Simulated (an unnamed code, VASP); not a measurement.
## One calculation of SnF2, two programs

```
Sn F
1.0
     3.89015    0.00000    0.00000
    -1.94507    3.36897    0.00000
     0.00000    0.00000   21.37211
Sn F
2 4
Direct
  0.00000 0.00000 0.25570
  0.33333 0.66667 0.42971
  0.33333 0.66667 0.30071
  0.66667 0.33333 0.21055
  0.00000 0.00000 0.47335
  0.66667 0.33333 0.38239
```

The cell was built by a generator and needn't be a form met in nature.

Alike in both runs: task single point; functional PBE; dispersion D4; k mesh 9 × 9 × 1; occupations gaussian, width 0.05 eV; no spin polarisation.

|  | VASP | unnamed code |
| --- | --- | --- |
| version | VASP 6.6.1 | unnamed code |
| potentials or method | VASP PAW PBE potentials, release 64 (Sn_d, F) | scalar-relativistic, plane waves, PAW |
| plane-wave cutoff (eV) | 520 | 420 |
| valence electrons in the cell | 56 | 56 |

|  | VASP | unnamed code | unnamed code less VASP |
| --- | --- | --- | --- |
| gap on the k mesh at the Fermi level (eV) | 1.97 | 1.97 | +0.002 |
| rms of the force components (eV/Å) | 0.054 | 0.051 | -0.0029 |

The functional is the same, so the differences come from potentials, cutoffs and numerics. The unnamed code warned: «dispersion_switch_in_reach».

Caveats: spin-orbit coupling is left out, which moves the levels of the heavy elements. Expect the measured gap to be larger: semilocal functionals such as PBE lack the derivative discontinuity.

How long it took:

- unnamed code: 19 s of wall time on 1 thread of an Intel Xeon at 2.5 GHz (Skylake/Cascade Lake), started by `dft run input.yaml --threads 1 --pin off --max-ram 3072MiB --backend cpu --events-out ev --progress --plain --runs-dir out`.

Each run was timed once on a shared host, so it is rough. A time includes anything else that the run computed. The unnamed code was a development build. These times show the scale of the cost.
